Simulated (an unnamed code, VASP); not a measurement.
# Te3Pd in VASP and in the unnamed code

```
CELL_PARAMETERS angstrom
0.00000 4.15776 4.15776
4.15776 0.00000 4.15776
4.15776 4.15776 0.00000
ATOMIC_POSITIONS crystal
Te 0.25000 0.25000 0.25000
Te 0.75000 0.75000 0.75000
Te 0.50000 0.50000 0.50000
Pd 0.00000 0.00000 0.00000
```

Change from the starting cell: species swapped into the Li3Ag type (Fm-3m, No. 225).

Alike in both runs: task relaxation of cell and atoms; functional PBE; k mesh 4 × 4 × 4; occupations gaussian, width 0.1 eV; no spin polarisation.

|  | VASP | unnamed code |
| --- | --- | --- |
| version | VASP 6.6.1 | unnamed code |
| potentials or method | VASP PAW PBE potentials, release 64 (Te, Pd) | scalar-relativistic, plane waves, PAW |
| plane-wave cutoff (eV) | 600 | 420 |
| valence electrons in the cell | 28 | 66 |

The unnamed code gave:

| Property | Result |
| --- | --- |
| gap on the k mesh at the Fermi level, each at its own relaxed structure (eV) | none |
| relaxed volume (Å³/atom) | 24.38 |
| relaxed cell length with the largest relative difference (Å) | 5.167 |
| energy change over the relaxation (meV/atom) | -507 |

**Question.** Estimate VASP's values.

**Answer.** gap on the k mesh at the Fermi level, each at its own relaxed structure (eV): none; relaxed volume (Å³/atom): 24.27; relaxed cell length with the largest relative difference (Å): 5.159; energy change over the relaxation (meV/atom): -512.

A gap of «none» marks a metal or a gap that the smearing closes. The two sets of potentials don't hold the same shells in valence.

Caveats: the volume moved by over 15 %. The runs have no spin-orbit coupling, so splittings on Te are missing.

Time and hardware:

- unnamed code: 22 s of wall time on 1 thread of an Arm Neoverse V1, started by `dft run input.yaml --threads 1 --pin off --max-ram 2048MiB --backend cpu --events-out ev --progress --plain --runs-dir out`.

Each run was timed once on a shared host, so it is rough. The unnamed code's time covers its whole relaxation, of 7 steps. The unnamed code was a development build. These times show the scale of the cost.
